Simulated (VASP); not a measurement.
# A VASP study of La2SbAs (PBEsol): structure first, properties next, part 2 of 4

Wanted: the relaxed cell of La2SbAs and its properties. The cell is invented: it takes the structure of COD entry 1527913, LaAs (space group 225 there), with some of its atoms replaced by other elements, volume scaled by an estimate. It may not be a known or stable phase.

VASP 6.6.1, plane waves and PAW; the level of theory is named at each step.

Still holding for the runs below: The k-mesh is coarse for a metal.

So far. Step 2 (Rough relaxation of the start cell): It ends with a largest force of 0.020 eV/Å and a pressure of 0.00 GPa. The relaxed cell has a = 4.454, c = 21.673 Å (conventional setting).

**3. Relaxing cell and atoms (PBEsol)**

Level of this step: PBEsol; plane waves and PAW (La, Sb, As); invented cell (VASP).

Properties are meant for the cell that this level of theory prefers, so cell and atoms are relaxed first (ISIF = 3) until forces and stress are small; EDIFFG sets the threshold.

The input, INCAR:

```
SYSTEM = La2SbAs
PREC = Accurate
ENCUT = 400
EDIFF = 1E-06
NELM = 100
ISMEAR = 0
SIGMA = 0.05
LREAL = .FALSE.
ALGO = Normal
GGA = PS
NBANDS = 22
LORBIT = 11
LWAVE = .FALSE.
LCHARG = .FALSE.
KPAR = 2
IBRION = 2
NSW = 60
ISIF = 3
EDIFFG = -0.01
```

The input, POSCAR:

```
La2SbAs
1.0
    2.2268888706      1.2856949779      7.2243210661
   -2.2268888706      1.2856949779      7.2243210661
    0.0000000000     -2.5713899557      7.2243210661
La Sb As
2 1 1
Direct
    0.7551428732      0.7551428732      0.7551428732
    0.2448571268      0.2448571268      0.2448571268
    0.0000000000      0.0000000000      0.0000000000
    0.5000000000      0.5000000000      0.5000000000
```

The input, KPOINTS:

```
Automatic mesh
0
Gamma
5 5 5
0 0 0
```

Potentials, in the order of the species: La, Sb and As (PBE family, release 64).

Run with:

```bash
$ mpirun -np 2 vasp_std
```

Output:

```text
[banner, memory and clock lines left out]
running    2 mpi-ranks, on    1 nodes
 distrk:  each k-point on    1 cores,    2 groups
 distr:  one band on    1 cores,    1 groups

 POSCAR found type information on POSCAR LaSbAs
 POSCAR found :  3 types and       4 ions
 [... a notice as in an earlier step ...]

 LDA part: xc-table for (Slater+PW92), standard interpolation
 POSCAR, INCAR and KPOINTS ok, starting setup
 FFT: planning ... GRIDC
 FFT: planning ... GRID_SOFT
 FFT: planning ... GRID
 WAVECAR not read
 entering main loop
       N       E                     dE             d eps       ncg     rms          rms(c)
DAV:   1     0.311983983432E+03    0.31198E+03   -0.95300E+03   836   0.142E+03
DAV:   2     0.218394007144E+02   -0.29014E+03   -0.28309E+03  1316   0.318E+02
DAV:   3    -0.227147690662E+02   -0.44554E+02   -0.43982E+02  1312   0.158E+02
DAV:   4    -0.257615750783E+02   -0.30468E+01   -0.29902E+01  1620   0.355E+01
DAV:   5    -0.260895860882E+02   -0.32801E+00   -0.32734E+00  1352   0.108E+01    0.502E+00
DAV:   6    -0.258949790093E+02    0.19461E+00   -0.16453E+00  1528   0.695E+00    0.293E+00
DAV:   7    -0.258703100398E+02    0.24669E-01   -0.25049E-01  1472   0.371E+00    0.113E+00
DAV:   8    -0.258704084892E+02   -0.98449E-04   -0.34494E-02  1512   0.170E+00    0.170E-01
DAV:   9    -0.258706154744E+02   -0.20699E-03   -0.24231E-03  1344   0.465E-01    0.952E-02
DAV:  10    -0.258708935325E+02   -0.27806E-03   -0.13540E-03  1624   0.290E-01    0.426E-02
DAV:  11    -0.258709575864E+02   -0.64054E-04   -0.48071E-04  1656   0.138E-01    0.251E-02
DAV:  12    -0.258709713030E+02   -0.13717E-04   -0.96250E-05  1632   0.510E-02    0.150E-02
DAV:  13    -0.258709789446E+02   -0.76416E-05   -0.39657E-05  1576   0.330E-02    0.837E-03
DAV:  14    -0.258709793382E+02   -0.39355E-06   -0.28405E-05  1656   0.341E-02    0.348E-03
DAV:  15    -0.258709797661E+02   -0.42788E-06   -0.22245E-06  1120   0.117E-02
   1 F= -.25870980E+02 E0= -.25870561E+02  d E =-.258710E+02
 curvature:   0.00 expect dE= 0.000E+00 dE for cont linesearch  0.000E+00
 trial: gam= 0.00000 g(F)=  0.243E-06 g(S)=  0.184E-02 ort = 0.000E+00 (trialstep = 0.100E+01)
 search vector abs. value=  0.184E-02
 bond charge predicted
       N       E                     dE             d eps       ncg     rms          rms(c)
DAV:   1    -0.258757647086E+02   -0.47854E-02   -0.22520E-01  1520   0.749E+00    0.316E-01
DAV:   2    -0.258729857357E+02    0.27790E-02   -0.10137E-02  1468   0.993E-01    0.160E-01
DAV:   3    -0.258720264792E+02    0.95926E-03   -0.54576E-03  1520   0.792E-01    0.447E-02
DAV:   4    -0.258720107275E+02    0.15752E-04   -0.34203E-04  1442   0.146E-01    0.275E-02
DAV:   5    -0.258720162100E+02   -0.54825E-05   -0.14271E-04  1496   0.949E-02    0.147E-02
DAV:   6    -0.258720175878E+02   -0.13778E-05   -0.94980E-06  1272   0.264E-02    0.938E-03
DAV:   7    -0.258720192936E+02   -0.17058E-05   -0.11249E-05  1528   0.237E-02    0.372E-03
DAV:   8    -0.258720200023E+02   -0.70872E-06   -0.10423E-06   832   0.102E-02
   2 F= -.25872020E+02 E0= -.25871616E+02  d E =-.104024E-02
[...]
3 F= -.25872038E+02 E0= -.25871635E+02  d E =-.105775E-02
 curvature:  -0.57 expect dE=-0.615E-03 dE for cont linesearch -0.179E-07
 trial: gam= 0.58171 g(F)=  0.492E-07 g(S)=  0.108E-02 ort = 0.761E-05 (trialstep = 0.103E+01)
 search vector abs. value=  0.171E-02
 bond charge predicted
       N       E                     dE             d eps       ncg     rms          rms(c)
DAV:   1    -0.258747141686E+02   -0.26767E-02   -0.19607E-01  1502   0.760E+00    0.252E-01
DAV:   2    -0.258732625564E+02    0.14516E-02   -0.68499E-03  1468   0.872E-01    0.136E-01
DAV:   3    -0.258726389000E+02    0.62366E-03   -0.31292E-03  1530   0.651E-01    0.383E-02
DAV:   4    -0.258726260871E+02    0.12813E-04   -0.20928E-04  1508   0.122E-01    0.224E-02
DAV:   5    -0.258726248079E+02    0.12792E-05   -0.34562E-05  1468   0.467E-02    0.128E-02
DAV:   6    -0.258726227998E+02    0.20081E-05   -0.52154E-06  1124   0.272E-02    0.588E-03
DAV:   7    -0.258726222714E+02    0.52839E-06   -0.12021E-06   792   0.161E-02
   4 F= -.25872622E+02 E0= -.25872224E+02  d E =-.584756E-03
 trial-energy change:   -0.000585  1 .order   -0.000579   -0.001114   -0.000043
 step:   1.0671(harm=  1.0686)  dis= 0.00008  next Energy=   -25.872623 (dE=-0.586E-03)
 reached required accuracy - stopping structural energy minimisation
```

Elapsed: 5.6 min, on 2 MPI ranks of AMD EPYC 7R43, shared host; peak memory 0.74 GiB.

Parts of OUTCAR (step 3):

```text
  LATTYP: Found a trigonal (rhomboedric) cell.
 ALAT       =     7.6683023209
 COS(alpha) =     0.8313335614

The static configuration has the point symmetry D_3d.

 Found     19 irreducible k-points:

   k-points           NKPTS =     19   k-points in BZ     NKDIM =     19   number of bands    NBANDS=     22

   dimension x,y,z NGX =    50 NGY =   50 NGZ =   50
   dimension x,y,z NGXF=   100 NGYF=  100 NGZF=  100

   ENCUT  =  400.0 eV  29.40 Ry    5.42 a.u.  12.51 12.51 12.51*2*pi/ulx,y,z

   NELECT =      32.0000    total number of electrons

 E-fermi :   6.3842

 k-point     1 :       0.0000    0.0000    0.0000
  band No.  band energies     occupation
    ...
      9      -3.2484      2.00000
     10      -1.4411      2.00000
     11       3.1626      2.00000
     12       4.6591      2.00000
     13       4.6591      2.00000
     14       6.6189      0.00000
     15       6.7327      0.00000
     16       6.7327      0.00000
     17       7.8508      0.00000
     18       7.8508      0.00000
    ...

 k-point     2 :       0.2000   -0.0000    0.0000
  band No.  band energies     occupation
    ...
     12       4.7805      2.00000
     13       4.8408      2.00000
     14       5.1810      2.00000
     15       5.9490      2.00000
     16       6.1708      2.00000
     17       7.5288      0.00000
     18       8.4242      0.00000
     19       8.4747      0.00000
     20       8.4823      0.00000
     21       8.7468      0.00000
    ...

  Total        0.0053295      0.0053295      0.0117515      0.0000000      0.0000000      0.0000000
  in kB        0.0689740      0.0689740      0.1520870      0.0000000      0.0000000      0.0000000
  external PRESSURE =       0.0966783 kB  Pullay stress =       0.0000000 kB

  energy-cutoff  :      400.00
  volume of cell :      123.80
      direct lattice vectors                 reciprocal lattice vectors
     2.217004387  1.279988168  7.270872396     0.225529549  0.130209537  0.045845026
    -2.217004387  1.279988168  7.270872396    -0.225529549  0.130209537  0.045845026
     0.000000000 -2.559976335  7.270872396     0.000000000 -0.260419074  0.045845026

 POSITION                                       TOTAL-FORCE (eV/Angst)
 -----------------------------------------------------------------------------------
      0.00000      0.00000     16.47147        -0.000000     -0.000000     -0.001227
      0.00000      0.00000      5.34114         0.000000      0.000000      0.001227
      0.00000      0.00000     21.81262         0.000000      0.000000     -0.000000
      0.00000      0.00000     10.90631        -0.000000      0.000000      0.000000
 -----------------------------------------------------------------------------------
    total drift:                                0.000000      0.000000      0.000000

  FREE ENERGIE OF THE ION-ELECTRON SYSTEM (eV)
  ---------------------------------------------------
  free  energy   TOTEN  =       -25.8726222714 eV

  energy  without entropy=      -25.8718255725  energy(sigma->0) =      -25.87222392

 total charge
# of ion       s       p       d       f       tot
--------------------------------------------------
    1        2.031   5.640   0.702   0.123   8.496
    2        2.031   5.640   0.702   0.123   8.496
    3        1.132   1.425   0.011   0.000   2.569
    4        1.220   1.602   0.011   0.000   2.832
--------------------------------------------------
tot          6.414  14.307   1.426   0.246  22.393

[... 2 parts as in an earlier step ...]

[... 7 further parts left out ...]
```

The steps of the relaxation:

| step | energy less that of the first step (eV) | largest force (eV/Å) | pressure (GPa) | volume (Å³) |
| --- | --- | --- | --- | --- |
| 1 | 0.0000 | 0.0016 | -0.16 | 124.10 |
| 2 | -0.0010 | 0.0009 | 0.14 | 123.55 |
| 3 | -0.0011 | 0.0007 | 0.19 | 123.47 |
| 4 | -0.0016 | 0.0012 | 0.01 | 123.80 |

| conventional cell, symmetrised | before | after | change |
| --- | --- | --- | --- |
| a (Å) | 4.454 | 4.434 | -0.4 % |
| b (Å) | 4.454 | 4.434 | -0.4 % |
| c (Å) | 21.673 | 21.813 | +0.6 % |
| volume (Å³/atom) | 31.03 | 30.95 | -0.2 % |

Final coordinates:

```cif
data_structure
_symmetry_space_group_name_H-M 'P 1'
_symmetry_Int_Tables_number 1
_cell_length_a 7.7084
_cell_length_b 7.7084
_cell_length_c 7.7084
_cell_angle_alpha 33.430
_cell_angle_beta 33.430
_cell_angle_gamma 33.430
_cell_volume 123.80
loop_
_atom_site_label
_atom_site_type_symbol
_atom_site_fract_x
_atom_site_fract_y
_atom_site_fract_z
_atom_site_occupancy
La1 La 0.75514 0.75514 0.75514 1
La2 La 0.24486 0.24486 0.24486 1
Sb3 Sb 0.00000 0.00000 0.00000 1
As4 As 0.50000 0.50000 0.50000 1
```

Numbers from this step:

| Item | Value |
| --- | --- |
| irreducible k-points | 19 |
| free energy (TOTEN) | -25.87 eV |
| energy at zero smearing | -25.87 eV |
| Fermi energy | 6.384 eV |
| pressure | 0.009668 GPa |
| SCF cycles over all ionic steps | 34 |

It ends with a largest force of 0.001 eV/Å and a pressure of 0.01 GPa.

**4. Density, ELF and potential (PBEsol)**

The relaxed cell gets a fresh self-consistent run, on a basis set for its own volume, to fix the density and to check the remaining stress.

INCAR, as its differences from that of step 3:

```diff
@@ -13,7 +13,5 @@
 LWAVE = .FALSE.
-LCHARG = .FALSE.
-KPAR = 2
-IBRION = 2
-NSW = 60
-ISIF = 3
-EDIFFG = -0.01
+LCHARG = .TRUE.
+ISIF = 2
+LELF = .TRUE.
+LVHAR = .TRUE.
```

The input, POSCAR:

```
La2SbAs
1.0
    2.2170043872      1.2799881676      7.2708723958
   -2.2170043872      1.2799881676      7.2708723958
    0.0000000000     -2.5599763350      7.2708723958
La Sb As
2 1 1
Direct
    0.7551351282      0.7551351282      0.7551351282
    0.2448648718      0.2448648718      0.2448648718
    0.0000000000      0.0000000000      0.0000000000
    0.5000000000      0.5000000000      0.5000000000
```

KPOINTS is that of step 3.

Run with:

```bash
$ mpirun -np 2 vasp_std
```

Output:

```text
[banner, memory and clock lines left out]
running    2 mpi-ranks, on    1 nodes
 distrk:  each k-point on    2 cores,    1 groups
 distr:  one band on    1 cores,    2 groups

 POSCAR found type information on POSCAR LaSbAs
 POSCAR found :  3 types and       4 ions
 [... a notice as in an earlier step ...]

 LDA part: xc-table for (Slater+PW92), standard interpolation
 POSCAR, INCAR and KPOINTS ok, starting setup
 FFT: planning ... GRIDC
 FFT: planning ... GRID_SOFT
 FFT: planning ... GRID
 WAVECAR not read
 entering main loop
       N       E                     dE             d eps       ncg     rms          rms(c)
DAV:   1     0.316471121121E+03    0.31647E+03   -0.97155E+03   836   0.145E+03
DAV:   2     0.212059152606E+02   -0.29527E+03   -0.28873E+03  1316   0.313E+02
DAV:   3    -0.226804404317E+02   -0.43886E+02   -0.43204E+02  1300   0.162E+02
DAV:   4    -0.257623490902E+02   -0.30819E+01   -0.30388E+01  1640   0.354E+01
DAV:   5    -0.260784698687E+02   -0.31612E+00   -0.31563E+00  1312   0.103E+01    0.505E+00
DAV:   6    -0.258958624554E+02    0.18261E+00   -0.17307E+00  1520   0.705E+00    0.294E+00
DAV:   7    -0.258719236561E+02    0.23939E-01   -0.26182E-01  1448   0.382E+00    0.114E+00
DAV:   8    -0.258720368276E+02   -0.11317E-03   -0.35994E-02  1536   0.178E+00    0.171E-01
DAV:   9    -0.258722287355E+02   -0.19191E-03   -0.21418E-03  1336   0.424E-01    0.925E-02
DAV:  10    -0.258724872990E+02   -0.25856E-03   -0.12998E-03  1656   0.287E-01    0.431E-02
DAV:  11    -0.258725463239E+02   -0.59025E-04   -0.34126E-04  1648   0.107E-01    0.217E-02
DAV:  12    -0.258725616197E+02   -0.15296E-04   -0.74678E-05  1624   0.422E-02    0.137E-02
DAV:  13    -0.258725655327E+02   -0.39130E-05   -0.11947E-05  1616   0.176E-02    0.115E-02
DAV:  14    -0.258725700006E+02   -0.44679E-05   -0.37694E-05  1376   0.405E-02    0.482E-03
DAV:  15    -0.258725698142E+02    0.18639E-06   -0.12205E-05  1640   0.230E-02    0.284E-03
DAV:  16    -0.258725700307E+02   -0.21651E-06   -0.90491E-07   856   0.803E-03
   1 F= -.25872570E+02 E0= -.25872172E+02  d E =-.796674E-03
```

Elapsed: 2.7 min, on 2 MPI ranks; peak memory 0.45 GiB.

Parts of OUTCAR (step 4):

```text
  LATTYP: Found a trigonal (rhomboedric) cell.
 ALAT       =     7.7083761946
 COS(alpha) =     0.8345612120

The static configuration has the point symmetry D_3d.

 Found     19 irreducible k-points:

   ENCUT  =  400.0 eV  29.40 Ry    5.42 a.u.  12.57 12.57 12.57*2*pi/ulx,y,z

   NELECT =      32.0000    total number of electrons

 E-fermi :   6.3842

 k-point     1 :       0.0000    0.0000    0.0000
  band No.  band energies     occupation
    ...
      9      -3.2484      2.00000
     10      -1.4412      2.00000
     11       3.1626      2.00000
     12       4.6591      2.00000
     13       4.6591      2.00000
     14       6.6190      0.00000
     15       6.7327      0.00000
     16       6.7327      0.00000
     17       7.8509      0.00000
     18       7.8509      0.00000
    ...

 k-point     2 :       0.2000    0.0000    0.0000
  band No.  band energies     occupation
    ...
     12       4.7806      2.00000
     13       4.8408      2.00000
     14       5.1810      2.00000
     15       5.9490      2.00000
     16       6.1708      2.00000
     17       7.5289      0.00000
     18       8.4244      0.00000
     19       8.4749      0.00000
     20       8.4825      0.00000
     21       8.7471      0.00000
    ...

  Total        0.0051746      0.0051746      0.0180286      0.0000000      0.0000000      0.0000000
  in kB        0.0669700      0.0669700      0.2333261      0.0000000      0.0000000      0.0000000
  external PRESSURE =       0.1224220 kB  Pullay stress =       0.0000000 kB

 POSITION                                       TOTAL-FORCE (eV/Angst)
 -----------------------------------------------------------------------------------
      0.00000      0.00000     16.47147         0.000000     -0.000000     -0.001264
      0.00000      0.00000      5.34114         0.000000      0.000000      0.001264
      0.00000      0.00000      0.00000         0.000000      0.000000     -0.000000
      0.00000      0.00000     10.90631        -0.000000      0.000000     -0.000000
 -----------------------------------------------------------------------------------
    total drift:                                0.000000     -0.000000      0.000000

  FREE ENERGIE OF THE ION-ELECTRON SYSTEM (eV)
  ---------------------------------------------------
  free  energy   TOTEN  =       -25.8725700307 eV

  energy  without entropy=      -25.8717733570  energy(sigma->0) =      -25.87217169

 total charge
# of ion       s       p       d       f       tot
--------------------------------------------------
    1        2.031   5.640   0.702   0.123   8.496
    2        2.031   5.640   0.702   0.123   8.496
    3        1.133   1.425   0.011   0.000   2.569
    4        1.220   1.602   0.011   0.000   2.832
--------------------------------------------------
tot          6.414  14.307   1.426   0.246  22.393

[... 5 parts as in an earlier step ...]

[... 6 further parts left out ...]
```

Numbers from this step:

- SCF cycles: 16
- pressure: 0.01224 GPa

Valence electrons inside each PAW sphere by angular momentum. Sphere charges, by row:

| atom | s (e) | p (e) | d (e) | f (e) | tot (e) |
| --- | --- | --- | --- | --- | --- |
| La1 | 2.031 | 5.64 | 0.702 | 0.123 | 8.496 |
| La2 | 2.031 | 5.64 | 0.702 | 0.123 | 8.496 |
| Sb3 | 1.133 | 1.425 | 0.011 | 0 | 2.569 |
| As4 | 1.22 | 1.602 | 0.011 | 0 | 2.832 |

Electrostatic potential energy in the ac plane of the conventional cell at fractional y = 0.000, with atoms of La and Sb and As within 0.2 Å of it. With pseudopotentials it is smooth inside the atoms' cores, unlike the true potential.

Ten even steps from '_' (-78 eV) to '@' (4 eV), each cell a mean:
```
..::**%%@@@@@@@@@@@@@@##==::
@@@@@@@@@@@@@@@@@@@@@@@@@@@@
@@@@@@@@@@@@@@@@@@@@@@@@@@@@
@@@@@@@@@@@@@@@@@@@@@@@@@@@@
##%%%%@@@@@@@@@@@@@@@@@@%%##
____--##@@@@@@@@@@@@%%**..__
::--**%%@@@@@@@@@@@@%%##==::
@@@@@@@@@@@@@@@@@@@@@@@@@@@@
@@@@@@@@@@@@@@@@@@@@@@@@@@@@
@@@@@@@@@@@@@@@@@@@@@@@@@@@@
@@@@@@@@@@@@@@%%@@@@@@@@@@@@
**++**@@@@@@@@@@@@@@@@%%++++
**++##@@@@@@@@@@@@@@@@%%**++
@@@@@@@@@@@@%%%%@@@@@@@@@@@@
@@@@@@@@@@@@@@@@@@@@@@@@@@@@
@@@@@@@@@@@@@@@@@@@@@@@@@@@@
%%@@@@@@@@@@@@@@@@@@@@@@@@%%
..::++%%@@@@@@@@@@@@%%**--..
__..==##@@@@@@@@@@@@%%**::..
%%%%@@@@@@@@@@@@@@@@@@@@@@%%
@@@@@@@@@@@@@@@@@@@@@@@@@@@@
@@@@@@@@@@@@%%%%@@@@@@@@@@@@
%%@@@@@@@@@@@@@@@@@@@@@@@@%%
__..==%%@@@@@@@@@@@@@@##::__
```
Columns run along a (4.4 Å; values clipped at the 3rd and 97th percentile), rows up along c (21.8 Å), edges of the conventional cell, whose origin can differ from the input's. Atoms in or near the plane, at fractional coordinates: La at (0.00, 0.76), La at (0.00, 0.24), Sb at (0.00, 0.00), As at (0.00, 0.50).

ELF in the ac plane of the conventional cell at fractional y = 0.000, with atoms of La and Sb and As within 0.2 Å of it. It is the smooth field of the valence electrons, not physical close to the nuclei.

Ten even steps from '0' (0.08) to '9' (0.84), each cell a mean:
```
78997310258998
87631011002478
11000122100001
00134566654200
54313678742235
69971012104997
89841244312688
11135899874111
00245667665310
11000122100001
87631011002478
78996300158997
89985200147998
76420012101357
00001122210000
00246778775310
22124788863112
79951123203898
79961123203898
32114688752123
00123455543100
22000122100012
98742000013688
68998410269987
```
Columns run along a (4.4 Å), rows up along c (21.8 Å), edges of the conventional cell, whose origin can differ from the input's. Atoms in or near the plane, at fractional coordinates: La at (0.00, 0.76), La at (0.00, 0.24), Sb at (0.00, 0.00), As at (0.00, 0.50).

Valence density in the ac plane of the conventional cell at fractional y = 0.000, with atoms of La and Sb and As within 0.2 Å of it. It is the smooth field of the valence electrons, not physical close to the nuclei.

Values in e/Å³, 24 rows by 14 columns, each cell a mean:
```
0.1 0.3 0.4 0.3 0.2 0.1 0.1 0.1 0.1 0.1 0.2 0.4 0.3 0.2
0.2 0.2 0.2 0.1 0.1 0.1 0.2 0.2 0.1 0.1 0.1 0.1 0.2 0.2
0.0 0.1 0.1 0.1 0.1 0.2 0.2 0.2 0.2 0.1 0.1 0.1 0.1 0.0
0.0 0.0 0.1 0.1 0.1 0.2 0.2 0.2 0.2 0.2 0.1 0.1 0.1 0.0
0.6 0.5 0.3 0.2 0.1 0.2 0.2 0.2 0.2 0.1 0.1 0.2 0.4 0.5
0.9 1.5 1.4 0.6 0.2 0.1 0.1 0.1 0.1 0.1 0.3 1.0 1.6 1.1
1.2 1.3 0.9 0.4 0.2 0.1 0.1 0.1 0.1 0.1 0.2 0.6 1.1 1.3
0.1 0.1 0.1 0.1 0.1 0.2 0.2 0.2 0.2 0.2 0.1 0.1 0.1 0.1
0.0 0.0 0.1 0.1 0.1 0.2 0.2 0.2 0.2 0.2 0.1 0.1 0.1 0.0
0.0 0.0 0.1 0.1 0.1 0.2 0.2 0.2 0.2 0.1 0.1 0.1 0.1 0.0
0.3 0.2 0.2 0.1 0.1 0.1 0.2 0.2 0.2 0.1 0.1 0.2 0.2 0.3
0.2 0.4 0.5 0.4 0.2 0.1 0.1 0.1 0.1 0.1 0.3 0.5 0.5 0.3
0.3 0.5 0.5 0.3 0.2 0.1 0.1 0.1 0.1 0.1 0.2 0.4 0.5 0.4
0.2 0.2 0.1 0.1 0.1 0.1 0.2 0.2 0.2 0.1 0.1 0.1 0.2 0.2
0.0 0.0 0.1 0.1 0.1 0.2 0.2 0.2 0.2 0.1 0.1 0.1 0.0 0.0
0.0 0.0 0.1 0.1 0.1 0.2 0.2 0.2 0.2 0.2 0.1 0.1 0.1 0.0
0.3 0.2 0.2 0.1 0.1 0.2 0.2 0.2 0.2 0.2 0.1 0.1 0.2 0.2
1.1 1.4 1.1 0.5 0.2 0.1 0.1 0.1 0.1 0.1 0.3 0.8 1.4 1.3
1.1 1.4 1.2 0.5 0.2 0.1 0.1 0.1 0.1 0.1 0.3 0.8 1.4 1.3
0.3 0.3 0.2 0.1 0.1 0.2 0.2 0.2 0.2 0.2 0.1 0.1 0.2 0.3
0.0 0.0 0.1 0.1 0.1 0.2 0.2 0.2 0.2 0.1 0.1 0.1 0.1 0.0
0.1 0.1 0.1 0.1 0.1 0.2 0.2 0.2 0.2 0.1 0.1 0.1 0.1 0.1
0.3 0.2 0.2 0.2 0.1 0.1 0.1 0.1 0.1 0.1 0.1 0.2 0.2 0.3
0.0 0.2 0.4 0.3 0.2 0.1 0.1 0.1 0.1 0.2 0.3 0.4 0.3 0.1
```
Columns run along a (4.4 Å), rows up along c (21.8 Å), edges of the conventional cell, whose origin can differ from the input's. Atoms in or near the plane, at fractional coordinates: La at (0.00, 0.76), La at (0.00, 0.24), Sb at (0.00, 0.00), As at (0.00, 0.50).

In this run the pressure is 0.01 GPa, small enough to go on; single stress components reach 0.02 GPa.

[end of part 2 of 4]

[Lines on the potential files, build, host, timing and source positions are cut from VASP's logs without a mark.]

[Logs are printed without paths, hosts, clocks, repeated set-up lines and the standing remarks that a program may print on its own settings, such as how far it seeks lower states.]

[Hosts, paths, dates, database ids (printed as entryN), source tags and the programs' standing remarks are cut or masked in the printed files.]

[A measured line is paired with the nearest computed mode of its activity, which favours agreement.]

[In band tables of VASP the shares of atoms and orbitals are scaled to a sum of 1 inside the atoms' spheres.]
